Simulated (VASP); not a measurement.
**A slab model of W(110)-c(2x2)-Na, hollow site**

Aim: model W(110)-c(2x2)-Na, hollow site by a slab and find how far its highest filled level lies below the vacuum.

Method: LDA; plane waves and PAW (W, Na), in VASP 6.6.1.

## Step 1: Set-up

The cell holds 9 atoms: 8 W and 1 Na. Its edges and angles: a = 4.469 Å, b = 3.160 Å, c = 26.683 Å, α = 90.0°, β = 90.0°, γ = 90.0°. Vacuum lies along c.

As a file:

```cif
data_structure
_symmetry_space_group_name_H-M 'P 1'
_symmetry_Int_Tables_number 1
_cell_length_a 4.4689
_cell_length_b 3.1600
_cell_length_c 26.6833
_cell_angle_alpha 90.000
_cell_angle_beta 90.000
_cell_angle_gamma 90.000
_cell_volume 376.82
loop_
_atom_site_label
_atom_site_type_symbol
_atom_site_fract_x
_atom_site_fract_y
_atom_site_fract_z
_atom_site_occupancy
W1 W 0.00000 0.00000 0.31855 1
W2 W 0.50000 0.50000 0.31855 1
W3 W 0.00000 0.50000 0.40229 1
W4 W 0.50000 0.00000 0.40229 1
W5 W 0.00000 0.00000 0.48603 1
W6 W 0.50000 0.50000 0.48603 1
W7 W 0.00000 0.50000 0.56977 1
W8 W 0.50000 0.00000 0.56977 1
Na9 Na 0.84000 0.00000 0.68145 1
```

## Step 2: Relaxing the slab

All atoms relax at the fixed cell.

Input file INCAR:

```
SYSTEM = NaW8
PREC = Normal
ENCUT = 300
EDIFF = 1E-05
NELM = 120
ISMEAR = -1
SIGMA = 0.1
LREAL = .FALSE.
ALGO = Fast
GGA = CA
NBANDS = 33
LASPH = .TRUE.
LORBIT = 11
LWAVE = .FALSE.
LCHARG = .FALSE.
KPAR = 4
IBRION = 2
NSW = 40
ISIF = 2
EDIFFG = -0.03
POTIM = 0.4
MAXMIX = 40
IDIPOL = 3
LDIPOL = .TRUE.
DIPOL = 0.5 0.5 0.471
```

Input file POSCAR:

```
NaW8
1.0
    4.4689148571      0.0000000000      0.0000000000
    0.0000000000      3.1600000000      0.0000000000
    0.0000000000      0.0000000000     26.6833161240
W Na
8 1
Direct
    0.0000000000      0.0000000000      0.3185511111
    0.5000000000      0.5000000000      0.3185511111
    0.0000000000      0.5000000000      0.4022909813
    0.5000000000      0.0000000000      0.4022909813
    0.0000000000      0.0000000000      0.4860308515
    0.5000000000      0.5000000000      0.4860308515
    0.0000000000      0.5000000000      0.5697707217
    0.5000000000      0.0000000000      0.5697707217
    0.8400000000      0.0000000000      0.6814488889
```

Input file KPOINTS:

```
Automatic mesh
0
Gamma
6 9 1
0 0 0
```

The projector-augmented-wave data sets are W and Na (LDA family, release 64).

Launch:

```sh
mpirun -np 4 vasp_std
```

The program printed:

```text
[banner, memory and clock lines left out]
running    4 mpi-ranks, on    1 nodes
 distrk:  each k-point on    1 cores,    4 groups
 distr:  one band on    1 cores,    1 groups

 POSCAR found type information on POSCAR W Na
 POSCAR found :  2 types and       9 ions
 LDA part: xc-table for (Slater(with rela. corr.)+CA(PZ))
 , standard interpolation
 POSCAR, INCAR and KPOINTS ok, starting setup
 FFT: planning ... GRIDC
 FFT: planning ... GRID_SOFT
 FFT: planning ... GRID
 WAVECAR not read
 entering main loop
       N       E                     dE             d eps       ncg     rms          rms(c)
DAV:   1     0.180916744558E+03    0.18092E+03   -0.12910E+04  1320   0.741E+02
DAV:   2    -0.856939956240E+02   -0.26661E+03   -0.25171E+03  1905   0.184E+02
DAV:   3    -0.114256394183E+03   -0.28562E+02   -0.27224E+02  1679   0.647E+01
DAV:   4    -0.116220275114E+03   -0.19639E+01   -0.19249E+01  2184   0.163E+01
DAV:   5    -0.116293412446E+03   -0.73137E-01   -0.72289E-01  2175   0.292E+00    0.562E+01
RMM:   6    -0.110998733526E+03    0.52947E+01   -0.10252E+01  1407   0.112E+01    0.251E+01
RMM:   7    -0.117703522146E+03   -0.67048E+01   -0.24477E+01  1664   0.141E+01    0.121E+01
RMM:   8    -0.124794387175E+03   -0.70909E+01   -0.35514E+01  1846   0.149E+01    0.144E+01
RMM:   9    -0.109223555510E+03    0.15571E+02   -0.10311E+01  1546   0.935E+00    0.402E+00
RMM:  10    -0.109150272598E+03    0.73283E-01   -0.19790E+00  1820   0.459E+00    0.265E+00
RMM:  11    -0.108962377948E+03    0.18789E+00   -0.62128E-01  1785   0.192E+00    0.150E+00
RMM:  12    -0.108946293034E+03    0.16085E-01   -0.21344E-01  1890   0.104E+00    0.114E+00
RMM:  13    -0.108936973835E+03    0.93192E-02   -0.77126E-02  1790   0.609E-01    0.489E-01
RMM:  14    -0.108935642039E+03    0.13318E-02   -0.37189E-02  1760   0.404E-01    0.157E-01
RMM:  15    -0.108935286671E+03    0.35537E-03   -0.86836E-03  1934   0.205E-01    0.113E-01
RMM:  16    -0.108935061540E+03    0.22513E-03   -0.35988E-03  1734   0.119E-01    0.620E-02
RMM:  17    -0.108935377286E+03   -0.31575E-03   -0.15119E-03  1838   0.650E-02    0.332E-02
RMM:  18    -0.108935373926E+03    0.33596E-05   -0.53996E-04  1548   0.379E-02    0.114E-02
RMM:  19    -0.108935509604E+03   -0.13568E-03   -0.36033E-04  1143   0.219E-02    0.899E-03
RMM:  20    -0.108935624393E+03   -0.11479E-03   -0.16267E-04   962   0.155E-02    0.825E-03
RMM:  21    -0.108935704417E+03   -0.80024E-04   -0.15124E-04   917   0.121E-02    0.582E-03
RMM:  22    -0.108935758541E+03   -0.54124E-04   -0.77269E-05   903   0.102E-02    0.233E-03
RMM:  23    -0.108935782311E+03   -0.23770E-04   -0.75214E-05   813   0.813E-03    0.147E-03
RMM:  24    -0.108935793106E+03   -0.10795E-04   -0.40136E-05   690   0.647E-03    0.106E-03
RMM:  25    -0.108935799168E+03   -0.60615E-05   -0.42905E-05   559   0.523E-03
   1 F= -.10893580E+03 E0= -.10882155E+03  d E =-.108936E+03
 curvature:   0.00 expect dE= 0.000E+00 dE for cont linesearch  0.000E+00
 trial: gam= 0.00000 g(F)=  0.190E+00 g(S)=  0.000E+00 ort = 0.000E+00 (trialstep = 0.100E+01)
 search vector abs. value=  0.190E+00
 bond charge predicted
       N       E                     dE             d eps       ncg     rms          rms(c)
DAV:   1    -0.109057448308E+03   -0.12166E+00   -0.19687E+01  1322   0.184E+01    0.116E+00
RMM:   2    -0.109150660605E+03   -0.93212E-01   -0.36764E-01  1436   0.224E+00    0.110E+00
RMM:   3    -0.109102383346E+03    0.48277E-01   -0.24397E-01  1606   0.136E+00    0.594E-01
RMM:   4    -0.109069201893E+03    0.33181E-01   -0.59094E-02  1473   0.880E-01    0.446E-01
RMM:   5    -0.109065742616E+03    0.34593E-02   -0.11055E-02  1586   0.387E-01    0.120E-01
RMM:   6    -0.109066449391E+03   -0.70678E-03   -0.47700E-03  1880   0.169E-01    0.936E-02
RMM:   7    -0.109067344467E+03   -0.89508E-03   -0.14354E-03  1769   0.827E-02    0.710E-02
RMM:   8    -0.109067598144E+03   -0.25368E-03   -0.59517E-04  1670   0.532E-02    0.460E-02
RMM:   9    -0.109067915727E+03   -0.31758E-03   -0.24602E-04  1364   0.324E-02    0.319E-02
RMM:  10    -0.109068182080E+03   -0.26635E-03   -0.19838E-04  1224   0.234E-02    0.164E-02
RMM:  11    -0.109068296382E+03   -0.11430E-03   -0.17747E-04  1032   0.166E-02    0.917E-03
RMM:  12    -0.109068348800E+03   -0.52418E-04   -0.51463E-05   954   0.142E-02    0.548E-03
RMM:  13    -0.109068376977E+03   -0.28177E-04   -0.31459E-05   898   0.119E-02    0.200E-03
RMM:  14    -0.109068384570E+03   -0.75934E-05   -0.22063E-05   812   0.904E-03
   2 F= -.10906838E+03 E0= -.10895359E+03  d E =-.132585E+00
[... from here on, the cycles between the ionic steps are left out ...]
   3 F= -.10908973E+03 E0= -.10897423E+03  d E =-.153933E+00
   4 F= -.10914770E+03 E0= -.10903353E+03  d E =-.579659E-01
   5 F= -.10921141E+03 E0= -.10910021E+03  d E =-.121679E+00
   6 F= -.10923661E+03 E0= -.10912488E+03  d E =-.251976E-01
   7 F= -.10924855E+03 E0= -.10913627E+03  d E =-.371383E-01
   8 F= -.10926570E+03 E0= -.10915364E+03  d E =-.171521E-01
   9 F= -.10929665E+03 E0= -.10918540E+03  d E =-.481011E-01
  10 F= -.10929901E+03 E0= -.10918816E+03  d E =-.504608E-01
  11 F= -.10930778E+03 E0= -.10919940E+03  d E =-.876480E-02
  12 F= -.10930856E+03 E0= -.10919969E+03  d E =-.954556E-02
  13 F= -.10931010E+03 E0= -.10920133E+03  d E =-.154284E-02
  14 F= -.10931218E+03 E0= -.10920364E+03  d E =-.362227E-02
  15 F= -.10931359E+03 E0= -.10920496E+03  d E =-.141303E-02
  16 F= -.10931654E+03 E0= -.10920769E+03  d E =-.435742E-02
  17 F= -.10931691E+03 E0= -.10920768E+03  d E =-.473500E-02
  18 F= -.10931764E+03 E0= -.10920856E+03  d E =-.545806E-02
  19 F= -.10931861E+03 E0= -.10920951E+03  d E =-.973461E-03
  20 F= -.10932101E+03 E0= -.10921192E+03  d E =-.337291E-02
  21 F= -.10932359E+03 E0= -.10921449E+03  d E =-.595754E-02
  22 F= -.10932628E+03 E0= -.10921752E+03  d E =-.268586E-02
  23 F= -.10932921E+03 E0= -.10922118E+03  d E =-.561479E-02
  24 F= -.10933134E+03 E0= -.10922338E+03  d E =-.213203E-02
  25 F= -.10933613E+03 E0= -.10922841E+03  d E =-.692101E-02
  26 F= -.10933806E+03 E0= -.10923089E+03  d E =-.885445E-02
  27 F= -.10933862E+03 E0= -.10923126E+03  d E =-.941233E-02
  28 F= -.10934403E+03 E0= -.10923674E+03  d E =-.540953E-02
  29 F= -.10934769E+03 E0= -.10924049E+03  d E =-.906426E-02
  30 F= -.10935086E+03 E0= -.10924435E+03  d E =-.317322E-02
  31 F= -.10935093E+03 E0= -.10924453E+03  d E =-.324484E-02
  32 F= -.10935134E+03 E0= -.10924482E+03  d E =-.411157E-03
  33 F= -.10935140E+03 E0= -.10924491E+03  d E =-.469726E-03
  34 F= -.10935140E+03 E0= -.10924490E+03  d E =-.471435E-03
  35 F= -.10935140E+03 E0= -.10924490E+03  d E =-.474788E-03
 curvature:  -0.69 expect dE=-0.111E-03 dE for cont linesearch -0.488E-08
 trial: gam= 0.26772 g(F)=  0.160E-03 g(S)=  0.000E+00 ort =-0.293E-05 (trialstep = 0.186E+01)
 search vector abs. value=  0.245E-03
 bond charge predicted
       N       E                     dE             d eps       ncg     rms          rms(c)
DAV:   1    -0.109351534721E+03   -0.13053E-03   -0.76222E-02  1324   0.117E+00    0.497E-02
RMM:   2    -0.109351531722E+03    0.29990E-05   -0.80947E-04  1395   0.134E-01    0.503E-02
RMM:   3    -0.109351495195E+03    0.36527E-04   -0.32708E-04  1670   0.607E-02    0.303E-02
RMM:   4    -0.109351486463E+03    0.87321E-05   -0.86625E-05  1424   0.315E-02
  36 F= -.10935149E+03 E0= -.10924496E+03  d E =-.817147E-04
 trial-energy change:   -0.000082  1 .order   -0.000130   -0.000296    0.000036
 step:   1.3269(harm=  1.6559)  dis= 0.00196  next Energy=  -109.351493 (dE=-0.881E-04)
 reached required accuracy - stopping structural energy minimisation
```

Run time: 7.7 min. Hardware: 4 MPI ranks of Intel Xeon Platinum 8259CL at 2.50GHz (Skylake/Cascade Lake), shared host; peak memory 0.88 GiB.

Lines that name or quote the potential files are left out of all logs, and their timing lines are given in words.

Parts of OUTCAR (step 2):

```text
ion  position               nearest neighbor table
   1  0.000  0.000  0.319-   2 2.74   2 2.74   2 2.74   2 2.74   3 2.74   3 2.74   4 3.16   4 3.16

  LATTYP: Found a simple orthorhombic cell.
 ALAT       =     3.1600000000
 B/A-ratio  =     1.4142135624
 C/A-ratio  =     8.4440873810

 Subroutine GETGRP returns: Found  2 space group operations
 (whereof  2 operations were pure point group operations)

The static configuration has the point symmetry C_1h.

 Found     20 irreducible k-points:

   k-points           NKPTS =     20   k-points in BZ     NKDIM =     20   number of bands    NBANDS=     33

   dimension x,y,z NGX =    20 NGY =   14 NGZ =  120
   dimension x,y,z NGXF=    40 NGYF=   28 NGZF=  240

   ENCUT  =  300.0 eV  22.05 Ry    4.70 a.u.   6.31  4.46 37.68*2*pi/ulx,y,z

   NELECT =      49.0000    total number of electrons

 k-points in reciprocal lattice and weights: Automatic mesh
   0.00000000  0.00000000  0.00000000       0.019
   0.16666667  0.00000000  0.00000000       0.037
   0.33333333  0.00000000  0.00000000       0.037
   0.50000000  0.00000000  0.00000000       0.019
   0.00000000  0.11111111  0.00000000       0.037
   0.16666667  0.11111111  0.00000000       0.074
   0.33333333  0.11111111  0.00000000       0.074
   0.50000000  0.11111111  0.00000000       0.037
   0.00000000  0.22222222  0.00000000       0.037
[...]
0.33333333  0.44444444  0.00000000       0.074
   0.50000000  0.44444444  0.00000000       0.037

 dipolmoment           0.000000      0.000000     -0.205332 electrons x Angstroem

 average (electrostatic) potential at core
       1 -45.3926       2 -45.3955       3 -45.5004       4 -45.5001       5 -45.4592
       6 -45.4740       7 -45.2557       8 -45.4271       9 -44.2390

 E-fermi :   0.5027

 k-point     1 :       0.0000    0.0000    0.0000
  band No.  band energies     occupation
    ...
     19      -0.8087      2.00000
     20      -0.7103      1.99999
     21      -0.6223      1.99997
     22      -0.2851      1.99924
     23       0.5640      0.70286
     24       1.0248      0.01075
     25       1.0644      0.00725
     26       1.0950      0.00534
     27       1.3718      0.00034
     28       1.5922      0.00004
    ...

 k-point     2 :       0.1667    0.0000    0.0000
  band No.  band energies     occupation
    ...
     20      -0.6883      1.99999
     21      -0.4883      1.99990
     22      -0.4627      1.99987
     23       0.1711      1.92997
     24       0.3154      1.73361
     25       0.7557      0.14765
     26       0.8970      0.03805
     27       1.2447      0.00120
     28       1.2768      0.00087
     29       1.4644      0.00013
    ...

 k-point     3 :       0.3333    0.0000    0.0000
  band No.  band energies     occupation
    ...
     22      -0.4240      1.99981
     23       0.0298      1.98248
     24       0.0305      1.98237
     25       0.0843      1.96999
     26       0.3349      1.68548
     27       0.6289      0.44144
     28       0.7537      0.15037
     29       0.9476      0.02311
     30       1.0652      0.00719
     31       1.2784      0.00086
    ...

  Total      -10.7484731    -14.0807562     -0.3588132      0.0000000      0.0000000      0.1468760
  in kB      -45.7012830    -59.8697711     -1.5256328      0.0000000      0.0000000      0.6244998
  external PRESSURE =     -35.6988956 kB  Pullay stress =       0.0000000 kB

  energy-cutoff  :      300.00
  volume of cell :      376.82
      direct lattice vectors                 reciprocal lattice vectors
     4.468914857  0.000000000  0.000000000     0.223767969  0.000000000  0.000000000
     0.000000000  3.160000000  0.000000000     0.000000000  0.316455696  0.000000000
     0.000000000  0.000000000 26.683316124     0.000000000  0.000000000  0.037476601

 POSITION                                       TOTAL-FORCE (eV/Angst)
 -----------------------------------------------------------------------------------
      4.39540      0.00000      8.69282        -0.017752      0.000000     -0.000327
      2.15994      1.58000      8.69490        -0.003142      0.000000      0.001965
      4.39208      1.58000     10.80063         0.004106      0.000000     -0.005905
      2.15789      0.00000     10.80436        -0.001159      0.000000     -0.007286
      4.38878      0.00000     12.99645        -0.004359      0.000000      0.006624
      2.15404      1.58000     13.00468        -0.001500      0.000000      0.004662
      4.38536      1.58000     15.11100         0.002343      0.000000     -0.000720
      2.14992      0.00000     15.16713         0.021380      0.000000      0.000726
      4.38397      0.00000     17.72483         0.000083      0.000000      0.000261
 -----------------------------------------------------------------------------------
    total drift:                                0.000323     -0.000000      0.001199

  FREE ENERGIE OF THE ION-ELECTRON SYSTEM (eV)
  ---------------------------------------------------
  free  energy   TOTEN  =      -109.3514864625 eV

  energy  without entropy=     -109.1384413992  energy(sigma->0) =     -109.24496393

 reached required accuracy - stopping structural energy minimisation

 vacuum level on the upper side and lower side of the slab         2.931         5.555

 total charge
# of ion       s       p       d       tot
------------------------------------------
    1        0.692   0.542   4.185   5.419
    2        0.692   0.542   4.183   5.418
    3        0.697   0.719   4.339   5.754
    4        0.696   0.720   4.336   5.752
    5        0.693   0.710   4.337   5.740
    6        0.689   0.709   4.317   5.715
    7        0.692   0.583   4.222   5.497
    8        0.680   0.553   4.155   5.388
    9        0.113   0.039   0.000   0.152
--------------------------------------------------
tot          5.646   5.116  34.074  44.836

[... 3 further parts left out ...]
```

CONTCAR:

```
NaW8
   1.00000000000000
     4.4689148570999997    0.0000000000000000    0.0000000000000000
     0.0000000000000000    3.1600000000000001    0.0000000000000000
     0.0000000000000000    0.0000000000000000   26.6833161240000010
  W               Na
     8     1
Direct
     0.9835493267446109    0.0000000000000000    0.3257774881428371
     0.4833259453588517    0.5000000000000000    0.3258552520164215
     0.9828058603183815    0.5000000000000000    0.4047707830174830
     0.4828676236539460    0.0000000000000000    0.4049108210069932
     0.9820678027849807    0.0000000000000000    0.4870628925301602
     0.4820043234828314    0.5000000000000000    0.4873710515017480
     0.9813041132304537    0.5000000000000000    0.5663090754515769
     0.4810829449397291    0.0000000000000000    0.5684124239658693
     0.9809920594862191    0.0000000000000000    0.6642664324669083
```

This run has no spin polarisation. Its electron count is odd, so without a moment it is a metal by construction. The data sets W and Na keep the semicore shell frozen, which is cheaper and a little less accurate. The run keeps the 2 symmetry operations of its start, so it cannot find a distortion of lower symmetry.

The steps of the relaxation (22 of 36):

```csv
step,energy less that of the first step (eV),largest force (eV/Å)
1,0.0000,1.1269
3,-0.1539,0.5589
4,-0.2119,0.4986
6,-0.3008,0.4382
8,-0.3299,0.3368
9,-0.3609,0.3240
11,-0.3720,0.1634
13,-0.3743,0.1308
14,-0.3764,0.1131
16,-0.3807,0.1136
18,-0.3818,0.1692
19,-0.3828,0.1443
21,-0.3878,0.1510
23,-0.3934,0.1569
24,-0.3955,0.1353
26,-0.4023,0.2438
28,-0.4082,0.1295
29,-0.4119,0.1290
31,-0.4151,0.0595
33,-0.4156,0.0351
34,-0.4156,0.0385
36,-0.4157,0.0214
```

The atoms that moved most (Å):

```csv
atom,dx,dy,dz,length
Na9,0.630,0.000,-0.458,0.779
W2,-0.075,0.000,0.195,0.209
W1,-0.074,0.000,0.193,0.206
W7,-0.084,0.000,-0.092,0.125
W4,-0.077,0.000,0.070,0.104
W3,-0.077,0.000,0.066,0.101
W8,-0.085,0.000,-0.036,0.092
W6,-0.080,0.000,0.036,0.088
```

The relaxed structure:

```xyz
9
Lattice="4.4689 0.0000 0.0000 0.0000 3.1600 0.0000 0.0000 0.0000 26.6833" Properties=species:S:1:pos:R:3
W    -0.0735    0.0000    8.6928
W     2.1599    1.5800    8.6949
W    -0.0768    1.5800   10.8006
W     2.1579    0.0000   10.8044
W    -0.0801    0.0000   12.9965
W     2.1540    1.5800   13.0047
W    -0.0836    1.5800   15.1110
W     2.1499    0.0000   15.1671
Na    4.3840    0.0000   17.7248
```

This step gave:

- electronic cycles: 256
- electrons: 49
- free energy (TOTEN): -109.3515 eV
- energy at zero smearing: -109.2450 eV
- Fermi energy: 0.5027 eV
- labelled metallic, from the levels on this mesh: yes
- dipole moment: 0, 0, -0.2053 e·Å

The run ended after 36 ionic steps, 0.416 eV below its first step, once the forces on the free atoms met EDIFFG = -0.03.

Only the dipole across the slab is computed (IDIPOL = 3); zeros along the plane are no results.

VASP counts the dipole in electrons times Å, so a positive number points the physical dipole along −c.

(Continued in part 2 of 3.)

[Lines on the potential files, build, host, timing and source positions are cut from VASP's logs without a mark.]

[Logs are printed without paths, hosts, clocks, repeated set-up lines and the standing remarks that a program may print on its own settings, such as how far it seeks lower states.]

[Hosts, paths, dates, database ids (printed as entryN), source tags and the programs' standing remarks are cut or masked in the printed files.]

[In band tables of VASP the shares of atoms and orbitals are scaled to a sum of 1 inside the atoms' spheres.]

[Runs that stopped without an error message from VASP are left out.]
